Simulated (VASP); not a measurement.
Data:

```
CELL_PARAMETERS angstrom
      0.00000     2.89136     2.89136
      2.89136     0.00000     2.89136
      2.89136     2.89136     0.00000
ATOMIC_POSITIONS crystal
  In 0.00000 0.00000 0.00000
  P  0.25000 0.25000 0.25000
```

Method: r2SCAN meta-GGA, VASP's PBE PAW potentials (set 64) (plane waves; VASP 6.6.1). Settings: 520 eV cut-off, 8×8×8 Γ-centred mesh, Gaussian smearing of 0.050 eV, potentials In_d P.

### Question
The job: InP (zinc blende), 2 atoms, r2SCAN, static run, 520 eV, 8×8×8 Γ-centred mesh. Roughly how much core time does it take on a busy server core?

### Answer
About 70 core-seconds (one run on a shared machine, a rough figure). It had 29 irreducible k-points, 13 bands, up to 1316 plane waves and 20 electronic steps.

The compound is InP in the zinc blende structure. This cell is one point of a volume scan, at 0.94 of the reference volume.
